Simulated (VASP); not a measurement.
# Adsorption sites of NO on Au(111)

Aim: adsorption energies of NO on the high-symmetry sites of Au(111), at a coverage of 1/4.

Program: VASP 6.6.1. Level of theory: RPBE; plane waves and PAW (Au), in the first sound run; inputs show where later runs differ. Results are calculated unless marked as measured.

Report form: the programs' logs are mostly left out.

### Step 1. The starting structure

It takes space group Fm-3m (No. 225, cubic). The conventional cell has a = 4.080 Å, b = 4.080 Å, c = 4.080 Å, α = 90.00°, β = 90.00°, γ = 90.00°. Au has 12 Au at 2.88 Å nearest.

As a file:

```xyz
1
Lattice="0.0000 2.0400 2.0400 2.0400 0.0000 2.0400 2.0400 2.0400 0.0000" Properties=species:S:1:pos:R:3 pbc="T T T"
Au    0.0000    0.0000    0.0000
```

### Step 2. The bulk reference, job relaxation, k-mesh 16×16×16

The bulk crystal is relaxed first, so that the slabs are cut at this functional's lattice.

The input, INCAR:

```
SYSTEM = Au
PREC = Accurate
ENCUT = 570
EDIFF = 1E-06
NELM = 120
ISMEAR = 1
SIGMA = 0.15
LREAL = .FALSE.
ALGO = Normal
GGA = RP
NBANDS = 11
LASPH = .TRUE.
LORBIT = 11
LWAVE = .FALSE.
LCHARG = .FALSE.
KPAR = 4
IBRION = 2
NSW = 30
ISIF = 3
EDIFFG = -0.01
POTIM = 0.4
```

The input, POSCAR:

```
Au
1.0
    0.0000000000      2.0400000000      2.0400000000
    2.0400000000      0.0000000000      2.0400000000
    2.0400000000      2.0400000000      0.0000000000
Au
1
Direct
    0.0000000000      0.0000000000      0.0000000000
```

The input, KPOINTS:

```
Automatic mesh
0
Gamma
16 16 16
0 0 0
```

The projector-augmented-wave data sets are Au (PBE family, release 64).

Run with:

```console
> mpirun -np 4 vasp_std
```

Elapsed: 7 s, on 4 MPI ranks of Intel Xeon 6975P-C (Granite Rapids), shared host; peak memory 0.62 GiB.

This run has no spin polarisation. Its electron count is odd, so without a moment it is a metal by construction. The PAW data sets were made with PBE, which is usual practice but a small mismatch for other functionals. After so large a change of volume the plane waves of the start cell no longer fit, so the final stress carries a basis-set error. The run keeps the 48 symmetry operations of its start, so it cannot find a distortion of lower symmetry.

Relaxation path:

| step | energy less that of the first step (eV) | largest force (eV/Å) | pressure (GPa) | volume (Å³) |
| --- | --- | --- | --- | --- |
| 1 | 0.0000 | 0.0000 | 13.22 | 16.98 |
| 2 | -0.0212 | 0.0000 | -7.07 | 19.89 |
| 3 | -0.0555 | 0.0000 | -0.08 | 18.48 |

| conventional cell, symmetrised | before | after | change |
| --- | --- | --- | --- |
| a (Å) | 4.080 | 4.197 | +2.9 % |
| b (Å) | 4.080 | 4.197 | +2.9 % |
| c (Å) | 4.080 | 4.197 | +2.9 % |
| volume (Å³/atom) | 16.98 | 18.48 | +8.8 % |

Final coordinates:

```xyz
1
Lattice="0.0000 2.0983 2.0983 2.0983 0.0000 2.0983 2.0983 2.0983 0.0000" Properties=species:S:1:pos:R:3 pbc="T T T"
Au    0.0000    0.0000    0.0000
```

This step gave:

```yaml
electronic_cycles: 26
electrons: 11
free_energy_toten: -2.635 eV
energy_at_zero_smearing: -2.636 eV
fermi_energy: 8.225 eV
metallic: yes
```

The run ended after 3 ionic steps, 0.055 eV below its first step, once forces and stress met EDIFFG = -0.01.

Energy at zero smearing: -2.63555 eV.

### Step 3. The bulk reference, job self-consistent run, k-mesh 19×19×19

The input, INCAR:

```
SYSTEM = Au
PREC = Normal
ENCUT = 440
EDIFF = 1E-06
NELM = 120
ISMEAR = 1
SIGMA = 0.15
LREAL = .FALSE.
ALGO = Fast
GGA = RP
NBANDS = 11
LASPH = .TRUE.
LORBIT = 11
LWAVE = .FALSE.
LCHARG = .FALSE.
KPAR = 4
```

The input, POSCAR:

```
Au
1.0
    0.0000000000      2.0983278318      2.0983278318
    2.0983278318      0.0000000000      2.0983278318
    2.0983278318      2.0983278318      0.0000000000
Au
1
Direct
    0.0000000000      0.0000000000      0.0000000000
```

The input, KPOINTS:

```
Automatic mesh
0
Gamma
19 19 19
0 0 0
```

Run with:

```console
> mpirun -np 4 vasp_std
```

The job ended after 2.4 s (4 MPI ranks; peak memory 0.52 GiB; 7.6 s of CPU time).

This step gave:

```
electronic cycles       : 12
free energy (TOTEN)     : -2.634 eV
energy at zero smearing : -2.634 eV
Fermi energy            : 8.370 eV
```

Energy at zero smearing: -2.63406 eV.

The run ends at a pressure of 0.17 GPa.

### Step 4. Surface relaxation

System of this step: Au(111). The cell holds 12 atoms: 12 Au. Its edges and angles: a = 5.935 Å, b = 5.935 Å, c = 19.846 Å, α = 90.0°, β = 90.0°, γ = 60.0°. It derives from Au. 3 layers of fcc Au, cut at this functional's lattice. Vacuum lies along c.

The free atoms relax, while those held by selective dynamics keep their cut positions.

The input, INCAR:

```
SYSTEM = Au
PREC = Normal
ENCUT = 440
EDIFF = 1E-05
NELM = 120
ISMEAR = 1
SIGMA = 0.15
LREAL = .FALSE.
ALGO = Fast
GGA = RP
NBANDS = 81
LASPH = .TRUE.
LORBIT = 11
LWAVE = .FALSE.
LCHARG = .FALSE.
KPAR = 4
IBRION = 2
NSW = 40
ISIF = 2
EDIFFG = -0.03
POTIM = 0.4
MAXMIX = 40
IDIPOL = 3
LDIPOL = .TRUE.
DIPOL = 0.5 0.5 0.5
```

The input, POSCAR:

```
Au
1.0
    5.9349673561      0.0000000000      0.0000000000
    2.9674836780      5.1398325010      0.0000000000
    0.0000000000      0.0000000000     19.8458805542
Au
12
Selective dynamics
Direct
    0.1666666700      0.1666666700      0.3779121800  F F F
    0.6666666700      0.1666666700      0.3779121800  F F F
    0.1666666700      0.6666666700      0.3779121800  F F F
    0.6666666700      0.6666666700      0.3779121800  F F F
    0.8333333300      0.3333333300      0.5000000000  T T T
    0.3333333300      0.3333333300      0.5000000000  T T T
    0.8333333300      0.8333333300      0.5000000000  T T T
    0.3333333300      0.8333333300      0.5000000000  T T T
    0.0000000000      0.0000000000      0.6220878200  T T T
    0.5000000000      0.0000000000      0.6220878200  T T T
    0.0000000000      0.5000000000      0.6220878200  T T T
    0.5000000000      0.5000000000      0.6220878200  T T T
```

The input, KPOINTS:

```
Automatic mesh
0
Gamma
6 6 1
0 0 0
```

Run with:

```console
> mpirun -np 4 vasp_std
```

The job ended after 2.6 min (4 MPI ranks; peak memory 1.8 GiB; 11 min of CPU time).

The run keeps the 6 symmetry operations of its start, so it cannot find a distortion of lower symmetry.

Step by step:

| step | energy less that of the first step (eV) | largest force (eV/Å) |
| --- | --- | --- |
| 1 | 0.0000 | 0.1206 |
| 2 | -0.0021 | 0.0984 |
| 3 | -0.0072 | 0.0709 |
| 4 | -0.0121 | 0.1326 |
| 5 | -0.0151 | 0.1162 |
| 6 | -0.0222 | 0.0730 |
| 7 | -0.0295 | 0.0276 |

The atoms that moved most (Å):

| atom | dx | dy | dz | length |
| --- | --- | --- | --- | --- |
| Au12 | 0.000 | 0.000 | 0.106 | 0.106 |
| Au11 | 0.000 | 0.000 | 0.106 | 0.106 |
| Au10 | 0.000 | 0.000 | 0.106 | 0.106 |
| Au9 | 0.000 | 0.000 | 0.106 | 0.106 |
| Au8 | 0.000 | 0.000 | 0.053 | 0.053 |
| Au7 | 0.000 | 0.000 | 0.053 | 0.053 |
| Au6 | 0.000 | 0.000 | 0.053 | 0.053 |
| Au5 | 0.000 | 0.000 | 0.053 | 0.053 |

The relaxed structure:

```xyz
12
Lattice="5.9350 0.0000 0.0000 2.9675 5.1398 0.0000 0.0000 0.0000 19.8459" Properties=species:S:1:pos:R:3
Au    1.4837    0.8566    7.5000
Au    4.4512    0.8566    7.5000
Au    2.9675    3.4266    7.5000
Au    5.9350    3.4266    7.5000
Au    5.9350    1.7133    9.9764
Au    2.9675    1.7133    9.9764
Au    7.4187    4.2832    9.9764
Au    4.4512    4.2832    9.9764
Au    0.0000    0.0000   12.4515
Au    2.9675    0.0000   12.4515
Au    1.4837    2.5699   12.4515
Au    4.4512    2.5699   12.4515
```

This step gave:

```
electronic cycles       : 58
electrons               : 132
free energy (TOTEN)     : -29.58 eV
energy at zero smearing : -29.58 eV
Fermi energy            : -0.2923 eV
dipole moment           : 0, 0, -0.001153 e·Å
```

The run ended after 7 ionic steps, 0.029 eV below its first step, once the forces on the free atoms met EDIFFG = -0.03.

### Step 5. Vacuum level and density of states

A static run writes the electrostatic potential without exchange and correlation (LVHAR), which is flat in the vacuum and gives the level to count from. The dipole correction cancels the field that unlike faces would set up across the vacuum.

The input, INCAR:

```
SYSTEM = Au
PREC = Normal
ENCUT = 440
EDIFF = 1E-06
NELM = 120
ISMEAR = 1
SIGMA = 0.15
LREAL = .FALSE.
ALGO = Fast
GGA = RP
NBANDS = 81
LASPH = .TRUE.
LORBIT = 11
LWAVE = .FALSE.
LCHARG = .FALSE.
KPAR = 4
IDIPOL = 3
LDIPOL = .TRUE.
DIPOL = 0.5 0.5 0.503
LVHAR = .TRUE.
LVACPOTAV = .TRUE.
NEDOS = 1500
```

The input, POSCAR:

```
Au
1.0
    5.9349673561      0.0000000000      0.0000000000
    2.9674836780      5.1398325010      0.0000000000
    0.0000000000      0.0000000000     19.8458805542
Au
12
Selective dynamics
Direct
    0.1666666700      0.1666666700      0.3779121800  F F F
    0.6666666700      0.1666666700      0.3779121800  F F F
    0.1666666700      0.6666666700      0.3779121800  F F F
    0.6666666700      0.6666666700      0.3779121800  F F F
    0.8333333300      0.3333333300      0.5026935761  T T T
    0.3333333300      0.3333333300      0.5026935761  T T T
    0.8333333300      0.8333333300      0.5026935761  T T T
    0.3333333300      0.8333333300      0.5026935761  T T T
    0.0000000000      0.0000000000      0.6274078850  T T T
    0.5000000000      0.0000000000      0.6274078850  T T T
    0.0000000000      0.5000000000      0.6274078850  T T T
    0.5000000000      0.5000000000      0.6274078850  T T T
```

KPOINTS is that of step 4.

Run with:

```console
> mpirun -np 4 vasp_std
```

Wall time 47 s (4 MPI ranks); peak memory 1.6 GiB.

Numbers from this step:

```
electronic cycles                          : 18
Fermi energy                               : -0.2921 eV
dipole moment                              : 0, 0, -1.01e-4 e·Å
vacuum levels                              : 4.885, 4.886 eV
work functions of the upper and lower face : 5.177, 5.178 eV
```

Zero at the Fermi level. Planar average of the electrostatic potential against height:

| height (Å) | planar average of the electrostatic potential (eV) |
| --- | --- |
| 0.0 | 5.18 |
| 0.5 | 5.18 |
| 1.0 | 5.18 |
| 1.5 | 5.18 |
| 2.0 | 5.18 |
| 2.5 | 5.18 |
| 3.0 | 5.18 |
| 3.5 | 5.18 |
| 4.0 | 5.18 |
| 4.5 | 5.16 |
| 5.0 | 5.12 |
| 5.5 | 4.95 |
| 6.0 | 4.25 |
| 6.5 | 1.27 |
| 7.0 | -10.5 |
| 7.5 | -17.6 |
| 8.0 | -10.7 |
| 8.5 | 0.470 |
| 9.0 | 0.0278 |
| 9.5 | -11.6 |
| 10.0 | -18.1 |
| 10.5 | -10.5 |
| 11.0 | 0.564 |
| 11.5 | -0.132 |
| 12.0 | -11.9 |
| 12.5 | -17.6 |
| 13.0 | -9.26 |
| 13.5 | 1.93 |
| 14.0 | 4.37 |
| 14.5 | 4.97 |
| 15.0 | 5.13 |
| 15.5 | 5.17 |
| 16.0 | 5.18 |
| 16.5 | 5.18 |
| 17.0 | 5.18 |
| 17.5 | 5.18 |
| 18.0 | 5.18 |
| 18.5 | 5.18 |
| 19.0 | 5.18 |
| 19.5 | 5.18 |

Density of states in the PAW spheres, an atom over height of the layer and energy from the Fermi level.

Ten even steps from '_' (0.03 states/eV) to '@' (3.50 states/eV), each cell a mean:
```
______
__..__
______
______
______
::..::
%%%%%%
******
@@++@@
**--**
%%**%%
******
++##++
::--::
--**--
--**--
__::__
__..__
______
______
______
______
```
Columns: height of the layer (Å) from 7.5 to 12.5; rows upwards: energy from the Fermi level (eV) from -7.9 to 0.5.

The map of layer states is cut here 0.5 eV above the Fermi level, so it leaves out the states above that.

The vacuum level lies 5.18 eV above the Fermi level at the upper face; both faces agree, as the slab has next to no dipole.

The program found no field-free point at its default tolerance, but its printed level agrees with the flat part of the planar average.

On this mesh the fine structure of the density of states is sampling noise, and high empty states may be cut by the number of bands.

### Step 6. The free molecule

This step: RPBE, spin-polarised, with small moments to start from; plane waves and PAW (N, O) (VASP 6.6.1).

System of this step: NO. The cell holds 2 atoms: 1 N and 1 O. Its edges and angles: a = 11.000 Å, b = 11.500 Å, c = 14.000 Å, α = 90.0°, β = 90.0°, γ = 90.0°. Vacuum lies along a, b and c.

The adsorption energy needs the molecule on its own, relaxed in a large box with the same cutoff and functional.

The input, INCAR:

```
SYSTEM = NO
PREC = Normal
ENCUT = 440
EDIFF = 1E-05
NELM = 120
ISMEAR = 0
SIGMA = 0.01
LREAL = .FALSE.
ALGO = Normal
GGA = RP
NBANDS = 12
ISPIN = 2
MAGMOM = 0.6 0.6
LORBIT = 11
LWAVE = .FALSE.
LCHARG = .FALSE.
NCORE = 4
IBRION = 2
NSW = 30
ISIF = 2
EDIFFG = -0.03
POTIM = 0.4
MAXMIX = 40
ISYM = 0
```

The input, POSCAR:

```
NO
1.0
   11.0000000000      0.0000000000      0.0000000000
    0.0000000000     11.5000000000      0.0000000000
    0.0000000000      0.0000000000     14.0000000000
N O
1 1
Direct
    0.5000000000      0.5000000000      0.4585714300
    0.5000000000      0.5000000000      0.5414285700
```

The input, KPOINTS:

```
Automatic mesh
0
Gamma
1 1 1
0 0 0
```

PAW data sets: N and O (PBE family, release 64).

Run with:

```console
> mpirun -np 4 vasp_gam
```

Run time: 23 s. Hardware: 4 MPI ranks; peak memory 1.1 GiB; 88 s of CPU time.

Step by step:

| step | energy less that of the first step (eV) | largest force (eV/Å) |
| --- | --- | --- |
| 1 | 0.0000 | 1.5965 |
| 2 | 0.4282 | 7.0764 |
| 3 | -0.0119 | 0.0549 |
| 4 | -0.0119 | 0.0048 |

The relaxed structure:

```xyz
2
Lattice="11.0000 0.0000 0.0000 0.0000 11.5000 0.0000 0.0000 0.0000 14.0000" Properties=species:S:1:pos:R:3
N     5.5000    5.7500    6.4124
O     5.5000    5.7500    7.5876
```

This step gave:

```
electronic cycles                                     : 56
electrons                                             : 11
free energy (TOTEN)                                   : -11.97 eV
moment of the cell, from the last line of the log     : 1.000 μB
gap between the highest filled and lowest empty level : 0.2541 eV
```

Spin moment in the PAW sphere by atom:

| atom | spin moment in the PAW sphere (μB) |
| --- | --- |
| N1 | 0.450 |
| O2 | 0.260 |

The run ended after 4 ionic steps, 0.012 eV below its first step, once the forces on the free atoms met EDIFFG = -0.03.

Energy at zero smearing: -11.97373 eV.

### Step 7. Relaxing the adsorbate, site ontop

This step: RPBE, spin-polarised, with small moments to start from; plane waves and PAW (Au, N, O) (VASP 6.6.1).

System of this step: Au12NO (Au(111)). The cell holds 14 atoms: 12 Au, 1 N and 1 O. Its edges and angles: a = 5.935 Å, b = 5.935 Å, c = 19.846 Å, α = 90.0°, β = 90.0°, γ = 60.0°. It derives from Au. NO over the ontop site of Au(111). Vacuum lies along c.

The adsorbate starts over a high-symmetry site, and it relaxes with the upper layers within that symmetry.

The input, INCAR:

```
SYSTEM = Au12NO
PREC = Normal
ENCUT = 440
EDIFF = 1E-05
NELM = 120
ISMEAR = 1
SIGMA = 0.15
LREAL = Auto
ALGO = Fast
GGA = RP
NBANDS = 96
ISPIN = 2
MAGMOM = 0 0 0 0 0 0 0 0 0 0 0 0 0.6 0.6
LASPH = .TRUE.
LMAXMIX = 4
LORBIT = 11
LWAVE = .FALSE.
LCHARG = .FALSE.
KPAR = 4
IBRION = 2
NSW = 50
ISIF = 2
EDIFFG = -0.03
POTIM = 0.4
MAXMIX = 40
IDIPOL = 3
LDIPOL = .TRUE.
DIPOL = 0.5 0.5 0.538
```

The input, POSCAR:

```
Au12NO
1.0
    5.9349673561      0.0000000000      0.0000000000
    2.9674836780      5.1398325010      0.0000000000
    0.0000000000      0.0000000000     19.8458805542
Au N O
12 1 1
Selective dynamics
Direct
    0.1666666700      0.1666666700      0.3779121800  F F F
    0.6666666700      0.1666666700      0.3779121800  F F F
    0.1666666700      0.6666666700      0.3779121800  F F F
    0.6666666700      0.6666666700      0.3779121800  F F F
    0.8333333300      0.3333333300      0.5026935800  T T T
    0.3333333300      0.3333333300      0.5026935800  T T T
    0.8333333300      0.8333333300      0.5026935800  T T T
    0.3333333300      0.8333333300      0.5026935800  T T T
    0.0000000000      0.0000000000      0.6274078800  T T T
    0.5000000000      0.0000000000      0.6274078800  T T T
    0.0000000000      0.5000000000      0.6274078800  T T T
    0.5000000000      0.5000000000      0.6274078800  T T T
    0.0000000000      0.0000000000      0.7231456400  T T T
    0.0000000000      0.0000000000      0.7815960500  T T T
```

The input, KPOINTS:

```
Automatic mesh
0
Gamma
6 6 1
0 0 0
```

Potentials, in the order of the species: Au, N and O (PBE family, release 64).

Run with:

```console
> mpirun -np 4 vasp_std
```

It took 38 min on 4 MPI ranks; peak memory 3 GiB.

Step by step (22 of 50):

| step | energy less that of the first step (eV) | largest force (eV/Å) |
| --- | --- | --- |
| 1 | 0.0000 | 2.3464 |
| 3 | -0.1429 | 3.8005 |
| 6 | -0.3423 | 1.7405 |
| 8 | -0.3736 | 0.9310 |
| 10 | -0.4130 | 1.0062 |
| 13 | -0.4397 | 0.7871 |
| 15 | -0.4478 | 0.9328 |
| 17 | -0.4774 | 0.8918 |
| 20 | -0.4948 | 0.7594 |
| 22 | -0.5049 | 0.6850 |
| 24 | -0.5090 | 2.0621 |
| 27 | -0.5334 | 0.4525 |
| 29 | -0.5370 | 0.5469 |
| 31 | -0.5552 | 0.5001 |
| 34 | -0.5840 | 0.5433 |
| 36 | -0.5943 | 0.5923 |
| 38 | -0.6056 | 1.3340 |
| 41 | -0.6272 | 0.9018 |
| 43 | -0.6489 | 0.3886 |
| 45 | -0.6556 | 0.3491 |
| 48 | -0.6998 | 0.9576 |
| 50 | -0.7048 | 0.2440 |

The atoms that moved most (Å):

| atom | dx | dy | dz | length |
| --- | --- | --- | --- | --- |
| O14 | 0.000 | 0.000 | 1.082 | 1.082 |
| N13 | 0.000 | 0.000 | 1.069 | 1.069 |
| Au12 | 0.012 | 0.007 | -0.183 | 0.184 |
| Au10 | 0.000 | -0.014 | -0.183 | 0.184 |
| Au11 | -0.012 | 0.007 | -0.183 | 0.184 |
| Au9 | 0.000 | 0.000 | -0.173 | 0.173 |
| Au6 | 0.000 | 0.000 | -0.092 | 0.092 |
| Au8 | 0.015 | -0.009 | -0.084 | 0.086 |

The relaxed structure:

```
Au N O
1.0
     5.93497    0.00000    0.00000
     2.96748    5.13983    0.00000
     0.00000    0.00000   19.84588
Au N O
12 1 1
Cartesian
  1.4837 0.8566 7.5000
  4.4512 0.8566 7.5000
  2.9675 3.4266 7.5000
  5.9350 3.4266 7.5000
  5.9350 1.7309 9.8919
  2.9675 1.7133 9.8847
  7.4035 4.2744 9.8919
  4.4665 4.2744 9.8919
  0.0000 0.0000 12.2788
  2.9675 -0.0140 12.2682
  1.4716 2.5769 12.2682
  4.4634 2.5769 12.2682
  0.0000 0.0000 15.4202
  0.0000 0.0000 16.5938
```

The run used up its steps with a largest force of 0.24 eV/Å at its last finished step, so it is continued.

### Step 8. Going on with the relaxation

The relaxation goes on from its last finished geometry.

INCAR: that of step 7 with these lines changed.

```diff
@@ -23,3 +23,3 @@
 EDIFFG = -0.03
-POTIM = 0.4
+POTIM = 0.25
 MAXMIX = 40
```

The input, POSCAR:

```
Au12NO
1.0
    5.9349673561      0.0000000000      0.0000000000
    2.9674836780      5.1398325010      0.0000000000
    0.0000000000      0.0000000000     19.8458805542
Au N O
12 1 1
Selective dynamics
Direct
    0.1666666700      0.1666666700      0.3779121800  F F F
    0.6666666700      0.1666666700      0.3779121800  F F F
    0.1666666700      0.6666666700      0.3779121800  F F F
    0.6666666700      0.6666666700      0.3779121800  F F F
    0.8316201494      0.3367596911      0.4984378839  T T T
    0.3333333300      0.3333333300      0.4980734039  T T T
    0.8316201494      0.8316201494      0.4984378839  T T T
    0.3367596911      0.8316201494      0.4984378839  T T T
    0.0000000000      0.0000000000      0.6187066756  T T T
    0.5013662146      0.9972675709      0.6181722409  T T T
    0.9972675709      0.5013662146      0.6181722409  T T T
    0.5013662146      0.5013662146      0.6181722409  T T T
    0.0000000000      0.0000000000      0.7770002186  T T T
    0.0000000000      0.0000000000      0.8361338645  T T T
```

KPOINTS is that of step 7.

Run with:

```console
> mpirun -np 4 vasp_std
```

Elapsed: 26 min, on 4 MPI ranks; peak memory 2.9 GiB.

The relaxation used up its NSW steps before the forces met EDIFFG.

(Part 1 of 3 ends here.)

[Lines on the potential files, build, host, timing and source positions are cut from VASP's logs without a mark.]

[Logs are printed without paths, hosts, clocks, repeated set-up lines and the standing remarks that a program may print on its own settings, such as how far it seeks lower states.]

[Hosts, paths, dates, database ids (printed as entryN), source tags and the programs' standing remarks are cut or masked in the printed files.]

[Runs that stopped without an error message from VASP are left out.]

[In band tables of VASP the shares of atoms and orbitals are scaled to a sum of 1 inside the atoms' spheres.]
